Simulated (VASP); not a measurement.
Computed with PBE GGA, VASP's PBE PAW potentials (set 64) (plane waves; VASP 6.6.1).

VASP ran on this input.

KPOINTS:
```
Automatic
0
G
 6 6 6
0 0 0
```

INCAR:
```
ALGO  =  Normal
EDIFF  =  1E-6
ENCUT  =  400
GGA  =  PE
ISIF  =  2
ISMEAR  =  1
LASPH  =  .True.
LCHARG  =  .False.
LMAXMIX  =  6
LREAL  =  .False.
LWAVE  =  .False.
NELM  =  100
PREC  =  Accurate
SIGMA  =  0.1
SYSTEM  =  Eu
```

### POSCAR
```
Eu
1
   -2.2281970000     2.2983210000     2.2412610000
    2.2281970000    -2.2983210000     2.2412610000
    2.2281970000     2.2983210000    -2.2412610000
Eu
1
Direct
  0.0000000000   0.0000000000   0.0000000000
```

POTCAR, in this order: Eu_2 (PBE.64 set). Program: vasp_std.

The resulting files:

**OSZICAR**
```
       N       E                     dE             d eps       ncg     rms          rms(c)
DAV:   1     0.618205230429E+01    0.61821E+01   -0.34668E+03   800   0.669E+02
DAV:   2    -0.173896436230E+01   -0.79210E+01   -0.77193E+01  1168   0.957E+01
DAV:   3    -0.183461122191E+01   -0.95647E-01   -0.90828E-01   904   0.722E+00
DAV:   4    -0.183582548255E+01   -0.12143E-02   -0.12132E-02  1264   0.110E+00
DAV:   5    -0.183583010896E+01   -0.46264E-05   -0.46265E-05   936   0.438E-02    0.683E+00
DAV:   6    -0.184895717354E+01   -0.13127E-01   -0.16069E-03  1184   0.428E-01    0.407E+00
DAV:   7    -0.185653276953E+01   -0.75756E-02   -0.39351E-03  1088   0.634E-01    0.597E-02
DAV:   8    -0.185657643616E+01   -0.43667E-04   -0.11867E-04  1280   0.933E-02    0.166E-02
DAV:   9    -0.185658363741E+01   -0.72012E-05   -0.79095E-06  1072   0.230E-02    0.586E-03
DAV:  10    -0.185658338413E+01    0.25328E-06   -0.16478E-06  1128   0.103E-02
   1 F= -.18565834E+01 E0= -.18565466E+01  d E =-.110237E-03
```

**OUTCAR**
```
------------------------ aborting loop because EDIFF is reached ----------------------------------------
  FORCE on cell =-STRESS in cart. coord.  units (eV):
  Direction    XX          YY          ZZ          XY          YZ          ZX
  --------------------------------------------------------------------------------------
  Total       -0.1030087     -0.1982793     -0.1253486      0.0000000      0.0000000     -0.0000000
  in kB       -3.5947435     -6.9194457     -4.3743499      0.0000000      0.0000000     -0.0000000
  external PRESSURE =      -4.9628464 kB  Pullay stress =       0.0000000 kB
  volume of cell :       45.91
      direct lattice vectors                 reciprocal lattice vectors
    -2.228197000  2.298321000  2.241261000     0.000000000  0.217550116  0.223088699
     2.228197000 -2.298321000  2.241261000     0.224396676  0.000000000  0.223088699
     2.228197000  2.298321000 -2.241261000     0.224396676  0.217550116  0.000000000
 POSITION                                       TOTAL-FORCE (eV/Angst)
 -----------------------------------------------------------------------------------
      0.00000      0.00000      0.00000         0.000000      0.000000      0.000000
 -----------------------------------------------------------------------------------
    total drift:                                0.000000     -0.000000      0.000000
  FREE ENERGIE OF THE ION-ELECTRON SYSTEM (eV)
  ---------------------------------------------------
  free  energy   TOTEN  =        -1.8565833841 eV

  energy  without entropy=       -1.8564731471  energy(sigma->0) =       -1.85654664
```
(Selected blocks of OUTCAR.)

**OUTCAR**
```
 val. band max:        1.5977974031   @ k =   0.1667   0.3333   0.1667

 cond. band min:       1.6350520430   @ k =   0.3333   0.3333   0.1667


 Fermi energy:         1.6314390005

 k-point     1 :       0.0000    0.0000    0.0000
  band No.  band energies     occupation
      1     -17.1312      2.00000
      2     -17.1269      2.00000
      3     -17.1257      2.00000
      4      -2.1621      2.00000
      5       4.0089      0.00000
      6       4.0519      0.00000
      7       4.2265      0.00000
      8       5.5764      0.00000

 k-point     2 :       0.1667    0.0000   -0.0000
  band No.  band energies     occupation
      1     -17.2307      2.00000
      2     -17.1568      2.00000
      3     -17.1287      2.00000
      4      -1.5882      2.00000
      5       3.6332      0.00000
      6       3.7187      0.00000
      7       4.7329      0.00000
      8       5.2378      0.00000

 k-point     3 :       0.3333    0.0000   -0.0000
  band No.  band energies     occupation
      1     -17.4250      2.00000
      2     -17.2182      2.00000
      3     -17.1279      2.00000
      4      -0.2516      2.00000
      5       2.7396     -0.00000
      6       3.0812     -0.00000
      7       5.4961      0.00000
      8       5.9864      0.00000

 k-point     4 :       0.5000    0.0000   -0.0000
  band No.  band energies     occupation
      1     -17.5183      2.00000
      2     -17.2484      2.00000
      3     -17.1276      2.00000
      4       0.4911      2.00000
      5       2.6226     -0.00000
      6       2.8190     -0.00000
      7       5.4686      0.00000
      8       6.3138      0.00000

 k-point     5 :       0.0000    0.1667   -0.0000
  band No.  band energies     occupation
      1     -17.2274      2.00000
      2     -17.1649      2.00000
      3     -17.1282      2.00000
      4      -1.5696      2.00000
      5       3.5673     -0.00000
      6       3.7714      0.00000
      7       4.6314      0.00000
...
```

The 4f electrons are frozen in the core of the lanthanide potential, so 4f levels and their magnetism are missing. Eu is a metal: the small gap between the printed band edges is an artefact of the coarse k-mesh.

The crystal is bcc Eu with its cell strained slightly to body-centred orthorhombic. The cell was not relaxed at this level. The k-mesh is coarse (spacing up to 0.33 per Å, 2π included), so the numbers may not be converged in it. The run is one of a series of settings (KPOINTS 6×6×6 Γ-centred mesh against the base run), some of them coarse on purpose.
